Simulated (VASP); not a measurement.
A 63-atom supercell of GaP (zinc blende) holds P vacancy in charge state -1. It is taken in two spin states, closed-shell (0 μB, no spin polarisation) and with the total moment held at 2 μB. Each has its own atomic positions from PBE, and the energies are single points at these fixed positions. Method for the energies: HSE06 screened hybrid, VASP's PBE PAW potentials (set 64) (plane waves; VASP). Numerical set-up: PREC = Normal, LREAL = Auto, ISYM = 0, NELECT = 252.0, EDIFF = 1E-5, 400 eV cut-off, 1×1×1 Γ-centred mesh, Gaussian smearing of 0.050 eV, potentials Ga P.

The cell is charged, with a uniform compensating background. The supercell is sampled at Γ alone, which is coarse: total energies, pressure and levels can be off, energies of defects by several tenths of an eV.

**Question.** Which spin state lies lower, and by how much?

**Answer.** The state with 0 μB lies lower, by 0.40 eV.

The cell is a supercell with a defect, built from GaP (zinc blende). The cell's shape comes from a PBE relaxation.
